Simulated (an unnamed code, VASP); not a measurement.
CeC in VASP and in the unnamed code

Contents of INCAR:

```
PREC = Accurate ; ENCUT = 520
EDIFF = 1E-6 ; ISMEAR = 0
SIGMA = 0.05 ; LREAL = F
LASPH = T ; NELM = 80
ALGO = Normal ; ISIF = 2
LWAVE = F ; LCHARG = F
GGA = PS ; NBANDS = 15
```

File KPOINTS:

```
regular mesh
0
Gamma
  10 10 10
```

File POSCAR:

```
CeC
1.0
    3.0347428536      0.0000000000      0.0000000000
    0.0000000000      3.0347428536      0.0000000000
    0.0000000000      0.0000000000      3.0347428536
Ce C
1 1
Direct
    0.0000000000      0.0000000000      0.0000000000
    0.5000000000      0.5000000000      0.5000000000
```

Input for the unnamed code:

```yaml
crystal:
  lattice:
    - [3.0347428536, 0.0, 0.0]
    - [0.0, 3.0347428536, 0.0]
    - [0.0, 0.0, 3.0347428536]
  atoms:
    - { symbol: Ce, position: [0.0, 0.0, 0.0] }
    - { symbol: C, position: [0.5, 0.5, 0.5] }
basis:
  ecutwfc: 420
  ecutrho_ratio: 4
kpoints:
  mp_grid: { grid: [10, 10, 10] }
hamiltonian:
  xc: pbesol
scf:
  occupations: { method: gaussian, width: 0.05 }
output:
  forces: true
  stress: true
  eigenvalues: true
```

Alike in both runs: task single point; functional PBEsol; k mesh 10 × 10 × 10; occupations gaussian, width 0.05 eV; no spin polarisation.

|  | VASP | unnamed code |
| --- | --- | --- |
| version | VASP 6.6.1 | unnamed code |
| potentials or method | VASP PAW PBE potentials, release 64 (Ce, C) | scalar-relativistic, plane waves, PAW |
| plane-wave cutoff (eV) | 520 | 420 |
| valence electrons in the cell | 16 | 16 |

```tsv
	VASP	unnamed code	unnamed code less VASP
gap on the k mesh at the Fermi level (eV)	none	none	-
pressure (GPa)	2.9	2.9	+0.05
```

A gap of «none» marks a metal or a gap that the smearing closes.

Caveats: the PAW data sets were made with another functional, which shifts forces and pressure a little (VASP); without U or exact exchange the f levels are misplaced, which can close gaps and shift moments and volumes. Spin polarisation is off, so any magnetic state and its effect on volume and gap are missing. Spin-orbit coupling is left out, which matters for the levels of Ce.
